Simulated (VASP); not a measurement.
Sc15VN16:

```
Sc V N
1.0
    -4.31892    4.31892   -4.31892
     4.31892    4.31892    4.31892
     4.31892   -4.31892   -4.31892
Sc V N
15 1 16
Direct
  0.25000 0.00000 0.75000
  0.00000 0.25000 0.75000
  0.50000 0.00000 0.50000
  0.75000 0.50000 0.75000
  0.25000 0.25000 0.50000
  0.50000 0.75000 0.75000
  0.00000 0.50000 0.50000
  0.75000 0.00000 0.25000
  0.50000 0.25000 0.25000
  0.75000 0.75000 0.50000
  0.00000 0.00000 0.00000
  0.25000 0.50000 0.25000
  0.00000 0.75000 0.25000
  0.75000 0.25000 0.00000
  0.50000 0.50000 0.00000
  0.25000 0.75000 0.00000
  0.25000 0.50000 0.75000
  0.00000 0.75000 0.75000
  0.50000 0.50000 0.50000
  0.75000 0.00000 0.75000
  0.25000 0.75000 0.50000
  0.50000 0.25000 0.75000
  0.00000 0.00000 0.50000
  0.75000 0.50000 0.25000
  0.50000 0.75000 0.25000
  0.75000 0.25000 0.50000
  0.00000 0.50000 0.00000
  0.25000 0.00000 0.25000
  0.00000 0.25000 0.25000
  0.75000 0.75000 0.00000
  0.50000 0.00000 0.00000
  0.25000 0.25000 0.00000
```

The cell was built by a generator and needn't be a form met in nature.

* Program: VASP 6.6.1
* Task: relaxation of cell and atoms
* Functional: PBE
* Potentials or basis: VASP PAW PBE potentials, release 64 (Sc_sv, V_sv, N)
* Cutoff: 600 eV
* k mesh: 6 × 6 × 6
* Occupations: methfessel-paxton, width 0.1 eV
* Spin: no spin polarisation

At the start: pressure 29.7 GPa; volume 10.07 Å³/atom.

Question: Where does the relaxation end?

Answer: Over 10 steps the energy falls by 113.3 meV/atom and the volume is 11.29 Å³/atom (+12.1 %); space group Im-3m (No. 229, to 0.05 Å).

Step by step:
| step | energy change (eV) | largest force (eV/Å) | pressure (GPa) | volume (Å³) |
| --- | --- | --- | --- | --- |
| 1 | 0.0000 | 1.4484 | 29.73 | 322.25 |
| 2 | 0.7456 | 0.1605 | -21.91 | 417.49 |
| 3 | -3.5004 | 0.6542 | -1.24 | 363.53 |
| 4 | -3.5035 | 0.6704 | -0.58 | 362.34 |
| 5 | -3.5027 | 0.6820 | -0.11 | 361.51 |
| 6 | -3.5954 | 0.3449 | 0.26 | 360.72 |
| 7 | -3.6238 | 0.0048 | 0.68 | 359.95 |
| 8 | -3.6238 | 0.0186 | 0.66 | 359.99 |
| 9 | -3.6232 | 0.0175 | -0.76 | 362.49 |
| 10 | -3.6264 | 0.0008 | -0.01 | 361.17 |

Final structure:
```yaml
crystal:
  lattice:
    - [-4.48625, 4.48625, -4.48625]
    - [4.48625, 4.48625, 4.48625]
    - [4.48625, -4.48625, -4.48625]
  atoms:
    - { symbol: Sc, position: [0.25000, 0.99913, 0.75087] }
    - { symbol: Sc, position: [0.00087, 0.25173, 0.75087] }
    - { symbol: Sc, position: [0.49913, 0.99913, 0.49827] }
    - { symbol: Sc, position: [0.75173, 0.50087, 0.75087] }
    - { symbol: Sc, position: [0.25000, 0.25000, 0.50000] }
    - { symbol: Sc, position: [0.49913, 0.75000, 0.75087] }
    - { symbol: Sc, position: [0.00087, 0.50087, 0.50173] }
    - { symbol: Sc, position: [0.74827, 0.99913, 0.24913] }
    - { symbol: Sc, position: [0.49913, 0.24827, 0.24913] }
    - { symbol: Sc, position: [0.75000, 0.75000, 0.50000] }
    - { symbol: Sc, position: [0.00087, 0.99913, 0.00000] }
    - { symbol: Sc, position: [0.25000, 0.50087, 0.24913] }
    - { symbol: Sc, position: [0.00087, 0.75000, 0.24913] }
    - { symbol: Sc, position: [0.75000, 0.25000, 0.00000] }
    - { symbol: Sc, position: [0.49913, 0.50087, 0.00000] }
    - { symbol: V, position: [0.25000, 0.75000, 0.00000] }
    - { symbol: N, position: [0.25000, 0.51024, 0.76024] }
    - { symbol: N, position: [0.01024, 0.75000, 0.76024] }
    - { symbol: N, position: [0.50000, 0.50000, 0.50000] }
    - { symbol: N, position: [0.75000, 0.00000, 0.75000] }
    - { symbol: N, position: [0.25000, 0.75000, 0.50000] }
    - { symbol: N, position: [0.50000, 0.25000, 0.75000] }
    - { symbol: N, position: [0.00000, 0.00000, 0.50000] }
    - { symbol: N, position: [0.75000, 0.50000, 0.25000] }
    - { symbol: N, position: [0.48976, 0.75000, 0.23976] }
    - { symbol: N, position: [0.75000, 0.25000, 0.50000] }
    - { symbol: N, position: [0.01024, 0.51024, 0.00000] }
    - { symbol: N, position: [0.25000, 0.98976, 0.23976] }
    - { symbol: N, position: [0.00000, 0.25000, 0.25000] }
    - { symbol: N, position: [0.75000, 0.75000, 0.00000] }
    - { symbol: N, position: [0.48976, 0.98976, 0.00000] }
    - { symbol: N, position: [0.25000, 0.25000, 0.00000] }
```

Caveat: the run has no spin polarisation.

Time and hardware: the PBE cell relaxation behind this (32 atoms in its input) took 49 min on 8 MPI ranks of Intel Xeon 6975P-C (Granite Rapids). The command was `mpirun -np 8 vasp_std > vasp.out`. The host was shared, so the time is rough.
